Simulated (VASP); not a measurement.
A convergence study with VASP on C (graphite): one setting is varied, all else stays as given below, so the limit is that of these other settings.

```xyz
4
Lattice="1.2300 -2.1304 0.0000 1.2300 2.1304 0.0000 0.0000 0.0000 6.7100" Properties=species:S:1:pos:R:3 pbc="T T T"
C      0.0000     0.0000     1.6775
C      0.0000     0.0000     5.0325
C      1.2300     0.7101     1.6775
C      1.2300    -0.7101     5.0325
```

Calculation: PBEsol GGA, VASP's PBE PAW potentials (set 64) (plane waves; VASP). The tightest run used: 700 eV cut-off, 24×24×8 Γ-centred mesh, tetrahedra with Blöchl corrections, potentials C.

```tsv
setting	E (eV/atom)	pressure (GPa)	irreducible k-points
4×4×1 mesh	-9.6386	0.47	4
5×5×2 mesh	-9.6396	0.17	10
7×7×2 mesh	-9.6542	0.02	16
8×8×2 mesh	-9.6496	0.07	20
9×9×3 mesh	-9.6444	0.12	24
10×10×3 mesh	-9.6506	0.07	28
11×11×3 mesh	-9.6498	0.06	32
12×12×4 mesh	-9.6472	0.10	57
```

**Question.** These are the cheaper rows. Estimate the results at 24×24×8 mesh, and how far the last row shown lies from them.

**Answer.** 
```tsv
quantity	tightest run	last row shown is off by
E (eV/atom)	-9.6490	0.0019
pressure (GPa)	0.08	0.02
```

The compound is C in the graphite structure. The cell was not relaxed at this level.
